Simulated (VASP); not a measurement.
The input files of a VASP run:

**INCAR**
```
SYSTEM = SmMg3
PREC = Accurate
ENCUT = 400
EDIFF = 1E-6
NELM = 100
ALGO = Normal
LREAL = .FALSE.
LASPH = .TRUE.
ISMEAR = 1
SIGMA = 0.1
GGA = PE
LMAXMIX = 6
LWAVE = .FALSE.
LCHARG = .FALSE.
ISIF = 2
```

**POSCAR**
```
SmMg3
1
    0.0000000000     3.6749600000     3.6749600000
    3.6749600000     0.0000000000     3.6749600000
    3.6749600000     3.6749600000     0.0000000000
Sm Mg
1 3
Direct
  0.0000000000   0.0000000000   0.0000000000
  0.5000000000   0.5000000000   0.5000000000
  0.7500000000   0.7500000000   0.7500000000
  0.2500000000   0.2500000000   0.2500000000
```

### KPOINTS
```
k-points along high-symmetry lines
6
Line-mode
Reciprocal
  0.000000   0.000000   0.000000 ! GAMMA
  0.500000   0.000000   0.500000 ! X

  0.500000   0.000000   0.500000 ! X
  0.625000   0.250000   0.625000 ! U

  0.375000   0.375000   0.750000 ! K
  0.000000   0.000000   0.000000 ! GAMMA

  0.000000   0.000000   0.000000 ! GAMMA
  0.500000   0.500000   0.500000 ! L

  0.500000   0.500000   0.500000 ! L
  0.500000   0.250000   0.750000 ! W

  0.500000   0.250000   0.750000 ! W
  0.500000   0.000000   0.500000 ! X
```

POTCAR, in this order: Sm_3 Mg (PBE.64 set). Program: vasp_std.

Output of the run:

File standard output:
```
 POSCAR found type information on POSCAR SmMg
 POSCAR found :  2 types and       4 ions
 Reading from existing POTCAR
 Reading from existing POTCAR
 LDA part: xc-table for (Slater+PW92), standard interpolation
 POSCAR, INCAR and KPOINTS ok, starting setup
 WAVECAR not read
 entering main loop
       N       E                     dE             d eps       ncg     rms          rms(c)
DAV:   1     0.642877780018E+02    0.64288E+02   -0.55849E+03   864   0.903E+02
DAV:   2    -0.728113290778E+01   -0.71569E+02   -0.69333E+02  1040   0.206E+02
DAV:   3    -0.934093837844E+01   -0.20598E+01   -0.19566E+01  1104   0.302E+01
DAV:   4    -0.938975049857E+01   -0.48812E-01   -0.48442E-01  1084   0.408E+00
DAV:   5    -0.939091692718E+01   -0.11664E-02   -0.11657E-02  1076   0.590E-01    0.331E+00
DAV:   6    -0.933302328883E+01    0.57894E-01   -0.94182E-02  1084   0.109E+00    0.198E+00
DAV:   7    -0.931052851547E+01    0.22495E-01   -0.72717E-02  1032   0.119E+00    0.295E-01
DAV:   8    -0.930894550872E+01    0.15830E-02   -0.46307E-03  1044   0.481E-01    0.604E-02
DAV:   9    -0.930889471329E+01    0.50795E-04   -0.17814E-04  1192   0.111E-01    0.290E-02
DAV:  10    -0.930889398345E+01    0.72984E-06   -0.31412E-05  1036   0.482E-02    0.437E-03
DAV:  11    -0.930889342307E+01    0.56038E-06   -0.19113E-06   812   0.129E-02
   1 F= -.93088934E+01 E0= -.93090030E+01  d E =0.328826E-03
```

**OUTCAR**
```
------------------------ aborting loop because EDIFF is reached ----------------------------------------
  FORCE on cell =-STRESS in cart. coord.  units (eV):
  Direction    XX          YY          ZZ          XY          YZ          ZX
  --------------------------------------------------------------------------------------
  Total        0.4024942      0.4024942      0.4024942      0.0000000     -0.0000000      0.0000000
  in kB        6.4965441      6.4965441      6.4965441      0.0000000     -0.0000000      0.0000000
  external PRESSURE =       6.4965441 kB  Pullay stress =       0.0000000 kB
  volume of cell :       99.26
      direct lattice vectors                 reciprocal lattice vectors
     0.000000000  3.674960000  3.674960000    -0.136055903  0.136055903  0.136055903
     3.674960000  0.000000000  3.674960000     0.136055903 -0.136055903  0.136055903
     3.674960000  3.674960000  0.000000000     0.136055903  0.136055903 -0.136055903
 POSITION                                       TOTAL-FORCE (eV/Angst)
 -----------------------------------------------------------------------------------
      0.00000      0.00000      0.00000         0.000000     -0.000000     -0.000000
      3.67496      3.67496      3.67496         0.000000     -0.000000     -0.000000
      5.51244      5.51244      5.51244         0.000000      0.000000      0.000000
      1.83748      1.83748      1.83748        -0.000000      0.000000     -0.000000
 -----------------------------------------------------------------------------------
    total drift:                               -0.000000      0.000000      0.000000
  FREE ENERGIE OF THE ION-ELECTRON SYSTEM (eV)
  ---------------------------------------------------
  free  energy   TOTEN  =        -9.3088934231 eV

  energy  without entropy=       -9.3092222490  energy(sigma->0) =       -9.30900303
```
(Selected blocks of OUTCAR.)

Question: The run ends quietly. Is anything wrong with it?

Answer: The cause: a line-mode KPOINTS file was used for a self-consistent run. The run ends without an error. Against the sound run, the energy per atom (σ→0) increases by 0.073 eV/atom; the pressure goes up by 0.39 GPa. To mend it, correct KPOINTS.
### KPOINTS
```
Automatic mesh
0
Gamma
6 6 6
0 0 0
```
The mended run (PBE GGA, plane waves, VASP's PBE PAW potentials (set 64)) converges, and its OSZICAR ends with
```
   1 F= -.96040814E+01 E0= -.96028772E+01  d E =-.361277E-02
```

The structure comes from a computed database's SmMg3 entry (Fm-3m); how it stands against other phases isn't given here. The cell was not relaxed at this level. The electron count is odd and the run is not spin-polarised, which forces a metal. The 4f electrons are frozen in the core of the lanthanide potential, so 4f levels, which can set the real gap, and their magnetism are missing.
